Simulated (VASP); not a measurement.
Input:

```
CELL_PARAMETERS angstrom
      2.67745     0.00000     0.00000
     -1.33873     2.31874     0.00000
      0.00000     0.00000    24.47367
ATOMIC_POSITIONS crystal
  Zn 0.66667 0.33333 0.34948
  Zn 0.66667 0.33333 0.54979
  Zn 0.33333 0.66667 0.45021
  Zn 0.33333 0.66667 0.65052
```

Level of theory: PBE GGA, VASP's PBE PAW potentials (set 64) (plane waves; VASP). Numerical set-up: PREC = Normal, 400 eV cut-off, 12×12×1 Γ-centred mesh, first-order Methfessel-Paxton smearing of 0.10 eV, potentials Zn.

### Question
Predict the energy per atom (σ→0), band gap (on the k-mesh) with the smallest direct gap where there is one.

### Answer

The band gap (on the k-mesh) is none (metal, semimetal or under 0.01 eV). The energy per atom (σ→0) is -1.044 eV/atom.

The absolute energy has meaning only against runs of the same code, potentials and settings.

The cell is a thin slab with vacuum, built from Zn (hcp): (001) face.
